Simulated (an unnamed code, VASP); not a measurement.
# C ((5,2) C nanotube): VASP beside the unnamed code, part 2 of 2

One calculation is typed for both programs; each brings its own data sets. How far apart do they land? Of the first pair: The structure shown is the start of the unnamed-code relaxation below; VASP solves that cell, so the two are compared at the walk's first step.

VASP 6.6.1 and the unnamed code.

So far. Step 4 (Comparison): The forces differ by 12 meV/Å r.m.s., which is 4.4 % of the r.m.s. force of 0.269 eV/Å (both taken over all components).

### Step 5. The unnamed code: relaxation, PBE

Level of this step: the unnamed code beside VASP: Kohn-Sham DFT, plane waves, PBE (unnamed code).

The two programs are compared at the cell with which this relaxation starts, whose forces are those of its first step. The cell compared in this pair holds 1335.17 Å³, against 1177.37 Å³ for the pair before.

The structure compared here is the start of the unnamed-code relaxation; VASP solves that cell, so the two are compared at the walk's first step.

input.yaml

```yaml
crystal:
  lattice:
    - [11.689, 0.0, 0.0]
    - [0.0, 11.685, 0.0]
    - [0.0, 0.0, 9.7752774056]
  atoms:
    - { symbol: C, position: [0.392740716, 0.314255483, 0.999621414] }
    - { symbol: C, position: [0.714415174, 0.500035933, 0.000378601] }
    - { symbol: C, position: [0.310149506, 0.400289019, 0.038840816] }
    - { symbol: C, position: [0.508689055, 0.714321461, 0.038083097] }
    - { symbol: C, position: [0.591880624, 0.306181751, 0.076542344] }
    - { symbol: C, position: [0.621790167, 0.676560644, 0.077301878] }
    - { symbol: C, position: [0.328605734, 0.628905744, 0.115007658] }
    - { symbol: C, position: [0.474188057, 0.287061823, 0.115763145] }
    - { symbol: C, position: [0.423937291, 0.700551194, 0.154226706] }
    - { symbol: C, position: [0.711630262, 0.465542534, 0.153466185] }
    - { symbol: C, position: [0.296594787, 0.43212184, 0.19192679] }
    - { symbol: C, position: [0.660529133, 0.35777699, 0.192685222] }
    - { symbol: C, position: [0.291802973, 0.5513013, 0.231149117] }
    - { symbol: C, position: [0.648584855, 0.654672387, 0.230392574] }
    - { symbol: C, position: [0.440294927, 0.293982239, 0.268850152] }
    - { symbol: C, position: [0.708179191, 0.551362694, 0.269611494] }
    - { symbol: C, position: [0.339514459, 0.357727386, 0.308068624] }
    - { symbol: C, position: [0.457161956, 0.710174009, 0.307313168] }
    - { symbol: C, position: [0.576010426, 0.700578048, 0.346534501] }
    - { symbol: C, position: [0.635578349, 0.333804472, 0.345775895] }
    - { symbol: C, position: [0.302755483, 0.584120868, 0.384235253] }
    - { symbol: C, position: [0.525877727, 0.28707037, 0.384994838] }
    - { symbol: C, position: [0.378162921, 0.676518633, 0.423454474] }
    - { symbol: C, position: [0.713723813, 0.517205256, 0.422698245] }
    - { symbol: C, position: [0.318733395, 0.385391823, 0.461158605] }
    - { symbol: C, position: [0.68988296, 0.400339258, 0.461919203] }
    - { symbol: C, position: [0.285584826, 0.499964067, 0.500378601] }
    - { symbol: C, position: [0.607259284, 0.685744517, 0.499621414] }
    - { symbol: C, position: [0.491310945, 0.285678539, 0.538083097] }
    - { symbol: C, position: [0.689850494, 0.599710981, 0.538840816] }
    - { symbol: C, position: [0.378209833, 0.323439356, 0.577301878] }
    - { symbol: C, position: [0.408119376, 0.693818249, 0.576542344] }
    - { symbol: C, position: [0.525811943, 0.712938177, 0.615763145] }
    - { symbol: C, position: [0.671394266, 0.371094256, 0.615007658] }
    - { symbol: C, position: [0.288369738, 0.534457466, 0.653466185] }
    - { symbol: C, position: [0.576062709, 0.299448806, 0.654226706] }
    - { symbol: C, position: [0.339470867, 0.64222301, 0.692685222] }
    - { symbol: C, position: [0.703405213, 0.56787816, 0.69192679] }
    - { symbol: C, position: [0.351415145, 0.345327613, 0.730392574] }
    - { symbol: C, position: [0.708197027, 0.4486987, 0.731149117] }
    - { symbol: C, position: [0.291820809, 0.448637306, 0.769611494] }
    - { symbol: C, position: [0.559705073, 0.706017761, 0.768850152] }
    - { symbol: C, position: [0.542838044, 0.289825991, 0.807313168] }
    - { symbol: C, position: [0.660485541, 0.642272614, 0.808068624] }
    - { symbol: C, position: [0.364421651, 0.666195528, 0.845775895] }
    - { symbol: C, position: [0.423989574, 0.299421952, 0.846534501] }
    - { symbol: C, position: [0.474122273, 0.71292963, 0.884994838] }
    - { symbol: C, position: [0.697244517, 0.415879132, 0.884235253] }
    - { symbol: C, position: [0.286276187, 0.482794744, 0.922698245] }
    - { symbol: C, position: [0.621837079, 0.323481367, 0.923454474] }
    - { symbol: C, position: [0.31011704, 0.599660742, 0.961919203] }
    - { symbol: C, position: [0.681266605, 0.614608177, 0.961158605] }
kpoints:
  mp_grid: { grid: [1, 1, 7] }
  band_path: { path: ["Γ", Z], npoints: 50 }
scf:
  occupations: { method: fermi_dirac, width: 0.05 }
hamiltonian:
  xc: pbe
relax:
  max_steps: 40
  f_tol: 0.02
output:
  stress: true
```

Command:

```console
dft run input.yaml --threads 4 --pin off --max-ram 16384MiB --backend cpu --events-out ev --progress --plain --runs-dir out
```

Numbers of over 12 decimals in the logs are rounded to 6 here.

The program printed:

```text
[...]
Crystal: 52 atoms, lattice volume = 1335.166 Å³
Basis set: ecut = 420 eV, 26129 PW (Γ), exchange–correlation on 160×160×144 points (8 copies of the dense FFT grid, shifted against one another)
Bands: 156, of which v1, the nominal top of the filled ones, is band 104 counted from 1 (103 counted from 0)
Symmetry: 2 space group operations
[...]
k-points: 4 of 7 (time reversal used)
[...]
- { symbol: C, position: [0.313461, 0.401947, 0.038491] }
    - { symbol: C, position: [0.508616, 0.710576, 0.038434] }
    - { symbol: C, position: [0.590221, 0.309505, 0.076888] }
    - { symbol: C, position: [0.619625, 0.673547, 0.076953] }
    - { symbol: C, position: [0.331614, 0.626726, 0.115362] }
    - { symbol: C, position: [0.474711, 0.290763, 0.115412] }
[...]
- { symbol: C, position: [0.289966, 0.483168, 0.923051] }
    - { symbol: C, position: [0.619788, 0.326590, 0.923100] }
    - { symbol: C, position: [0.313348, 0.597867, 0.961572] }
    - { symbol: C, position: [0.678189, 0.612563, 0.961507] }
```

The job ended after 4.2 min (4 threads of Intel Xeon Platinum 8488C (Sapphire Rapids), shared host; peak memory 7.8 GiB).

### Step 6. VASP: single point, PBE, start cell, pair 2

The same cell, functional, mesh and smearing now go to VASP, with its own data sets.

INCAR

```
SYSTEM = C
PREC = Accurate
ENCUT = 520
EDIFF = 1E-06
NELM = 120
ISMEAR = -1
SIGMA = 0.05
LREAL = Auto
ALGO = Normal
GGA = PE
NBANDS = 144
LORBIT = 11
LWAVE = .FALSE.
LCHARG = .FALSE.
ISIF = 2
LASPH = .TRUE.
GGA_COMPAT = .FALSE.
EFERMI = MIDGAP
KPAR = 4
```

POSCAR

```
C
1.0
   11.6890000000      0.0000000000      0.0000000000
    0.0000000000     11.6850000000      0.0000000000
    0.0000000000      0.0000000000      9.7752774056
C
52
Direct
    0.3927406964      0.3142554557      0.9996214374
    0.7144151767      0.5000359435      0.0003786234
    0.3101495423      0.4002890030      0.0388408056
    0.5086890239      0.7143214377      0.0380831288
    0.5918806570      0.3061817715      0.0765423443
    0.6217901446      0.6765606333      0.0773018624
    0.3286056977      0.6289057766      0.1150076465
    0.4741880400      0.2870617886      0.1157631750
    0.4239372915      0.7005512195      0.1542267381
    0.7116302507      0.4655425760      0.1534661970
    0.2965947472      0.4321218656      0.1919267936
    0.6605291300      0.3577769790      0.1926851864
    0.2918029772      0.5513013265      0.2311491076
    0.6485848233      0.6546724005      0.2303925562
    0.4402948926      0.2939821994      0.2688501860
    0.7081792283      0.5513626872      0.2696114943
    0.3395145008      0.3577274283      0.3080686126
    0.4571619471      0.7101739837      0.3073131354
    0.5760104372      0.7005780060      0.3465345287
    0.6355783215      0.3338044501      0.3457758802
    0.3027554966      0.5841208387      0.3842352491
    0.5258777483      0.2870703466      0.3849948183
    0.3781628882      0.6765186136      0.4234544941
    0.7137238429      0.5172052204      0.4226982495
    0.3187334246      0.3853917843      0.4611585903
    0.6898829669      0.4003392383      0.4619191826
    0.2855848233      0.4999640565      0.5003786234
    0.6072593036      0.6857445443      0.4996214374
    0.4913109761      0.2856785623      0.5380831288
    0.6898504577      0.5997109970      0.5388408056
    0.3782098554      0.3234393667      0.5773018624
    0.4081193430      0.6938182285      0.5765423442
    0.5258119600      0.7129382114      0.6157631750
    0.6713943023      0.3710942234      0.6150076466
    0.2883697493      0.5344574240      0.6534661970
    0.5760627085      0.2994487805      0.6542267381
    0.3394708700      0.6422230210      0.6926851864
    0.7034052528      0.5678781344      0.6919267936
    0.3514151767      0.3453275995      0.7303925562
    0.7081970228      0.4486986735      0.7311491076
    0.2918207717      0.4486373128      0.7696114943
    0.5597051074      0.7060178006      0.7688501860
    0.5428380529      0.2898260163      0.8073131354
    0.6604854992      0.6422725717      0.8080686126
    0.3644216785      0.6661955499      0.8457758801
    0.4239895628      0.2994219940      0.8465345287
    0.4741222517      0.7129296534      0.8849948183
    0.6972445034      0.4158791613      0.8842352491
    0.2862761571      0.4827947796      0.9226982496
    0.6218371118      0.3234813864      0.9234544941
    0.3101170331      0.5996607617      0.9619191826
    0.6812665754      0.6146082157      0.9611585903
```

KPOINTS

```
Automatic mesh
0
Gamma
1 1 7
0 0 0
```

Potentials, in the order of the species: C (PBE family, release 64).

Command:

```console
mpirun -np 8 vasp_std
```

The program printed:

```text
[banner, memory and clock lines left out]
running    8 mpi-ranks, on    1 nodes
[...]
[... a notice as in an earlier step ...]

 LDA part: xc-table for (Slater+PW92), standard interpolation
 POSCAR, INCAR and KPOINTS ok, starting setup
[...]
entering main loop
       N       E                     dE             d eps       ncg     rms          rms(c)
DAV:   1     0.150260462957E+04    0.15026E+04   -0.85428E+04  1176   0.117E+03
DAV:   2    -0.227142921551E+03   -0.17297E+04   -0.16536E+04  1656   0.274E+02
DAV:   3    -0.462676469912E+03   -0.23553E+03   -0.23309E+03  1384   0.102E+02
DAV:   4    -0.470838041315E+03   -0.81616E+01   -0.81010E+01  1488   0.222E+01
[...]
DAV:  19    -0.451134231641E+03   -0.35392E-05   -0.31700E-07   896   0.121E-03    0.273E-04
DAV:  20    -0.451134232704E+03   -0.10624E-05   -0.80786E-08   888   0.562E-04    0.159E-04
DAV:  21    -0.451134233383E+03   -0.67931E-06   -0.52775E-08   880   0.360E-04
   1 F= -.45113423E+03 E0= -.45112633E+03  d E =-.158150E-01
```

From OUTCAR (step 6):

```text
  Total      -23.4628122    -23.5433063   -229.7186149      0.0068720      0.0000000      0.0000000
  in kB      -28.1549967    -28.2515884   -275.6586375      0.0082463      0.0000000      0.0000000
  external PRESSURE =    -110.6884075 kB  Pullay stress =       0.0000000 kB

 POSITION                                       TOTAL-FORCE (eV/Angst)
 -----------------------------------------------------------------------------------
      4.59075      3.67207      9.77158         0.047651      0.388995      0.239594
      8.35080      5.84292      0.00370        -0.355233      0.161733     -0.238101
      3.62534      4.67738      0.37968         0.377274      0.028008     -0.232649
      5.94607      8.34685      0.37227         0.140319     -0.363439      0.238447
      6.91849      3.57773      0.74822        -0.285224      0.254146      0.232967
      7.26811      7.90561      0.75565        -0.337366     -0.205302     -0.237753
      3.84107      7.34876      1.12423         0.375466     -0.092250      0.230752
      5.54278      3.35432      1.13162         0.200188      0.334890     -0.239409
      4.95540      8.18594      1.50761        -0.022444     -0.386463     -0.234443
      8.31825      5.43987      1.50017        -0.375285     -0.106328      0.240580
      3.46690      5.04934      1.87614         0.288123      0.265133      0.237425
      7.72093      4.18062      1.88355        -0.159775      0.356426     -0.240735
      3.41089      6.44196      2.25955         0.307002     -0.237212     -0.235283
      7.58131      7.64985      2.25215        -0.133062     -0.366903      0.233952
[...]
-----------------------------------------------------------------------------------
    total drift:                                0.000000      0.000000     -0.023362

  FREE ENERGIE OF THE ION-ELECTRON SYSTEM (eV)
  ---------------------------------------------------
  free  energy   TOTEN  =      -451.1342333831 eV

  energy  without entropy=     -451.1184184253  energy(sigma->0) =     -451.12632590

[... 1 part as in an earlier step ...]

[... 2 further parts left out ...]
[key lines of the parts left out:]
E-fermi :  -1.3814
```

### Step 7. Comparison

Forces on 10 of the 52 atoms, those with the largest forces and the largest differences (eV/Å; atoms numbered as in POSCAR):

```
atom         unnamed x, y, z            VASP x, y, z
  C2   -0.375, 0.176, -0.252   -0.355, 0.162, -0.238
  C3    0.410, 0.018, -0.252    0.377, 0.028, -0.233
  C4    0.161, -0.382, 0.252    0.140, -0.363, 0.238
 C24   -0.360, -0.205, 0.253   -0.340, -0.183, 0.238
 C27   0.375, -0.176, -0.252   0.355, -0.162, -0.238
 C29    -0.161, 0.382, 0.252    -0.140, 0.363, 0.238
 C30  -0.410, -0.018, -0.252  -0.377, -0.028, -0.233
 C32    0.319, -0.261, 0.252    0.285, -0.254, 0.233
 C33  -0.220, -0.352, -0.252  -0.200, -0.335, -0.239
 C49     0.360, 0.205, 0.253     0.340, 0.183, 0.238
```

The forces differ by 17 meV/Å r.m.s., which is 6.5 % of the r.m.s. force of 0.263 eV/Å (both taken over all components).

### Step 8. The unnamed code: relaxation, PBE

This run makes the geometry at which the two programs are then compared.

The structure compared here is the end of the unnamed-code relaxation.

This is the run of step 5 again, met here at its other cell.

### Step 9. VASP: single point, PBE, relaxed atoms in a fixed cell, pair 3

The same cell, functional, mesh and smearing now go to VASP, with its own data sets.

INCAR, as its differences from that of step 6:

```diff
@@ -2,3 +2,3 @@
 PREC = Accurate
-ENCUT = 520
+ENCUT = 600
 EDIFF = 1E-06
```

POSCAR

```
C
1.0
   11.6890000000      0.0000000000      0.0000000000
    0.0000000000     11.6850000000      0.0000000000
    0.0000000000      0.0000000000      9.7752774056
C
52
Direct
    0.3945294037      0.3175178155      0.9999736941
    0.7107033247      0.5001134561      0.0000257715
    0.3134609126      0.4019473703      0.0384905336
    0.5086162475      0.7105760808      0.0384341059
    0.5902210287      0.3095047762      0.0768880412
    0.6196253084      0.6735468000      0.0769532282
    0.3316143685      0.6267257542      0.1153615280
    0.4747107080      0.2907633435      0.1154124562
    0.4251837619      0.6970332225      0.1538783939
    0.7079529791      0.4660645414      0.1538152628
    0.3000686262      0.4333683498      0.1922749095
    0.6578052705      0.3602984496      0.1923317001
    0.2953738293      0.5503358975      0.2307994335
    0.6460717147      0.6519407224      0.2307473246
    0.4412536872      0.2975921842      0.2691982590
    0.7045607809      0.5505494354      0.2692630102
    0.3423346581      0.3601390128      0.3077145443
    0.4579816758      0.7065340782      0.3076625669
    0.5746245972      0.6971313974      0.3461885159
    0.6331763227      0.3366404683      0.3461274304
    0.3061947822      0.5827325806      0.3845835237
    0.5255040532      0.2907984547      0.3846451725
    0.3802120075      0.6734097954      0.4231004087
    0.7100343446      0.5168319007      0.4230509002
    0.3218108273      0.3874374492      0.4615069971
    0.6866522121      0.4021330372      0.4615722874
    0.2892966753      0.4998865439      0.5000257715
    0.6054705963      0.6824821845      0.4999736941
    0.4913837525      0.2894239192      0.5384341059
    0.6865390874      0.5980526297      0.5384905336
    0.3803746916      0.3264532000      0.5769532282
    0.4097789713      0.6904952238      0.5768880412
    0.5252892920      0.7092366565      0.6154124562
    0.6683856315      0.3732742458      0.6153615280
    0.2920470209      0.5339354586      0.6538152628
    0.5748162381      0.3029667775      0.6538783939
    0.3421947295      0.6397015504      0.6923317001
    0.6999313738      0.5666316502      0.6922749095
    0.3539282853      0.3480592776      0.7307473246
    0.7046261707      0.4496641025      0.7307994335
    0.2954392191      0.4494505646      0.7692630102
    0.5587463128      0.7024078158      0.7691982590
    0.5420183242      0.2934659218      0.8076625669
    0.6576653419      0.6398609872      0.8077145443
    0.3668236773      0.6633595317      0.8461274304
    0.4253754028      0.3028686026      0.8461885159
    0.4744959468      0.7092015453      0.8846451725
    0.6938052178      0.4172674194      0.8845835237
    0.2899656554      0.4831680993      0.9230509002
    0.6197879925      0.3265902046      0.9231004087
    0.3133477879      0.5978669628      0.9615722874
    0.6781891727      0.6125625508      0.9615069971
```

KPOINTS is that of step 6.

Command:

```console
mpirun -np 8 vasp_std
```

The program printed:

```text
[... set-up lines as in an earlier step ...]
 entering main loop
       N       E                     dE             d eps       ncg     rms          rms(c)
DAV:   1     0.163492034299E+04    0.16349E+04   -0.91678E+04  1152   0.131E+03
DAV:   2    -0.204638854530E+03   -0.18396E+04   -0.17530E+04  1672   0.284E+02
DAV:   3    -0.464640504967E+03   -0.26000E+03   -0.25750E+03  1384   0.107E+02
DAV:   4    -0.473675557562E+03   -0.90351E+01   -0.89735E+01  1488   0.236E+01
[...]
DAV:  19    -0.451626373880E+03   -0.41587E-05   -0.42848E-07   880   0.140E-03    0.365E-04
DAV:  20    -0.451626375190E+03   -0.13098E-05   -0.93814E-08   856   0.647E-04    0.224E-04
DAV:  21    -0.451626375800E+03   -0.61066E-06   -0.46742E-08   816   0.376E-04
   1 F= -.45162638E+03 E0= -.45162441E+03  d E =-.393363E-02
```

OUTCAR, selected parts (step 9):

```text
  Total        0.1058411      0.1214585   -221.9451181     -0.0052400      0.0000000      0.0000000
  in kB        0.1270076      0.1457482   -266.3305665     -0.0062879      0.0000000      0.0000000
  external PRESSURE =     -88.6859369 kB  Pullay stress =       0.0000000 kB

 POSITION                                       TOTAL-FORCE (eV/Angst)
 -----------------------------------------------------------------------------------
      4.61165      3.71020      9.77502         0.008858     -0.028771     -0.027353
      8.30741      5.84383      0.00025         0.020498     -0.020218      0.027272
      3.66404      4.69676      0.37626        -0.028325      0.007940      0.026620
      5.94522      8.30308      0.37570        -0.019945      0.020517     -0.026546
      6.89909      3.61656      0.75160         0.026585     -0.008285     -0.026826
      7.24280      7.87039      0.75224         0.027684      0.004578      0.025874
      3.87624      7.32329      1.12769        -0.029069     -0.003349     -0.024778
      5.54889      3.39757      1.12819        -0.022823     -0.016605      0.027209
      4.96997      8.14483      1.50420         0.011583      0.026688      0.027756
      8.27526      5.44596      1.50359         0.022570      0.016678     -0.025957
      3.50750      5.06391      1.87954        -0.010072     -0.025538     -0.026696
      7.68909      4.21009      1.88010         0.000469     -0.028607      0.026941
      3.45262      6.43067      2.25613        -0.013003      0.024505      0.027176
      7.55193      7.61793      2.25562        -0.000736      0.028531     -0.026848
[...]
-----------------------------------------------------------------------------------
    total drift:                               -0.000000     -0.000000      0.004475

  FREE ENERGIE OF THE ION-ELECTRON SYSTEM (eV)
  ---------------------------------------------------
  free  energy   TOTEN  =      -451.6263758005 eV

  energy  without entropy=     -451.6224421734  energy(sigma->0) =     -451.62440899

[... 1 part as in an earlier step ...]

[... 2 further parts left out ...]
[key lines of the parts left out:]
E-fermi :  -1.3393
```

### Step 10. Differences

What differs besides the data sets and the points named for the pairs above, as far as they apply: the cutoff is 420 eV in the unnamed code and 600 eV in VASP (PREC = Accurate, projectors in real space). Total energies have different zeros and are not compared.

Both answers:

| quantity | unnamed code | VASP | difference |
| --- | --- | --- | --- |
| pressure (GPa) | -8.87 | -8.87 | 0.00 |
| gap on the k mesh (eV) | 0.431 | 0.430 | +0.001 |

Forces on 7 of the 52 atoms, those with the largest forces and the largest differences (eV/Å; atoms numbered as in POSCAR):

```csv
atom,"unnamed code x, y, z","VASP x, y, z"
C1,"-0.002, -0.001, -0.006","0.009, -0.029, -0.027"
C9,"-0.002, 0.002, 0.006","0.012, 0.027, 0.028"
C15,"-0.002, -0.001, -0.006","0.015, -0.026, -0.027"
C21,"-0.002, 0.002, -0.006","-0.027, -0.010, -0.028"
C28,"0.002, 0.001, -0.006","-0.009, 0.029, -0.027"
C36,"0.002, -0.002, 0.006","-0.012, -0.027, 0.028"
C42,"0.002, 0.001, -0.006","-0.015, 0.026, -0.027"
```

The forces differ by 20 meV/Å r.m.s., where the r.m.s. force is 0.004 eV/Å in the unnamed code and 0.023 eV/Å in VASP: the atoms lie near their places of rest in the unnamed code, so a percentage would say little (all taken over all components). A gap on the mesh is an upper bound, since the band edges may lie between its points.

### Step 11. Outcome

```yaml
r_m_s_force_difference_single_point_pbe_start_cell_pair_1: 4.4 % of the r.m.s. force
r_m_s_force_difference_single_point_pbe_start_cell_pair_2: 6.5 % of the r.m.s. force
r_m_s_force_difference_single_point_pbe_relaxed_atoms_in_a_fixed_cell_pair_3: 20 meV/Å
```

The r.m.s. force difference is 6.5 % of the r.m.s. force (single point, PBE, start cell, pair 2), beyond the 3 % picked in this series as the mark of a large difference. What causes the difference of the single point, PBE, start cell, pair 2 pair stays open here. What causes the difference of the single point, PBE, relaxed atoms in a fixed cell, pair 3 pair stays open here. 1 further pair of this series is not shown here. How closely two codes agree says nothing of how well the functional describes the real material.

[Lines on the potential files, build, host, timing and source positions are cut from VASP's logs without a mark.]

[Logs are printed without paths, hosts, clocks, repeated set-up lines and the standing remarks that a program may print on its own settings, such as how far it seeks lower states.]

[Hosts, paths, dates, database ids (printed as entryN), source tags and the programs' standing remarks are cut or masked in the printed files.]

[VASP runs that did not converge can be left out without a line of their own.]
